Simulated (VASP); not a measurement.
Data:

```
TaSi2
1.0
    4.76863     0.00000     0.00000
   -2.38431     4.12976     0.00000
    0.00000     0.00000     6.52141
Ta Si
3 6
Direct
  0.99567   0.49720   0.16597
  0.50079   0.99540   0.49575
  0.49830   0.49317   0.83608
  0.84497   0.68829   0.50480
  0.15541   0.83858   0.83003
  0.32144   0.15903   0.16593
  0.15024   0.31177   0.50079
  0.84277   0.16724   0.83429
  0.69042   0.84933   0.16635
```

Computed with PBE GGA, VASP's PBE PAW potentials (set 64) (plane waves; VASP). Run with 300 eV cut-off, 6×6×4 Γ-centred mesh, first-order Methfessel-Paxton smearing of 0.14 eV, potentials Ta_pv Si.

At this cut-off the stress carries a Pulay error, which pulls relaxed volumes low.

### Question
Give the force on each atom (eV/Å).

### Answer

```csv
atom,Fx,Fy,Fz
Ta1,0.241,0.357,0.252
Ta2,-0.363,0.231,0.638
Ta3,-0.199,0.540,-0.405
Si4,-0.066,-0.410,-0.397
Si5,0.224,0.045,0.268
Si6,-0.145,-0.058,0.127
Si7,0.396,0.258,-0.048
Si8,-0.052,-0.492,-0.228
Si9,-0.038,-0.470,-0.208
```

### Question
Give the stress tensor in GPa (positive for a compressed cell).

### Answer

```
 4.23   0.17  -0.13
 0.17   4.50  -0.15
-0.13  -0.15   7.33
```
The pressure is its mean diagonal, 5.35 GPa.

The structure comes from a computed database's TaSi2 entry; how it stands against other phases isn't given here. The cell was not relaxed at this level, atoms are displaced from their ideal sites. The electron count is odd and the run is not spin-polarised, which forces a metal.
